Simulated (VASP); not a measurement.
Given:

```yaml
crystal:
  lattice:
    - [0.00000, 2.43705, 2.43705]
    - [2.43705, 0.00000, 2.43705]
    - [2.43705, 2.43705, 0.00000]
  atoms:
    - { symbol: Be, position: [0.00000, 0.00000, 0.00000] }
    - { symbol: S, position: [0.25000, 0.25000, 0.25000] }
```

These are r2SCAN meta-GGA, VASP's PBE PAW potentials (set 64) (plane waves; VASP) values and carry that method's errors. Numerical set-up: 520 eV cut-off, 9×9×9 Γ-centred mesh, Gaussian smearing of 0.050 eV, potentials Be S.

Problem. The job: BeS (zinc blende), 2 atoms, r2SCAN, static run, 520 eV, 9×9×9 Γ-centred mesh. Roughly how much core time does it take on a busy server core?

Solution. About 50 core-seconds (one run on a shared machine, a rough figure). It had 35 irreducible k-points, 8 bands, up to 797 plane waves and 19 electronic steps.

The compound is BeS in the zinc blende structure. It was relaxed first.
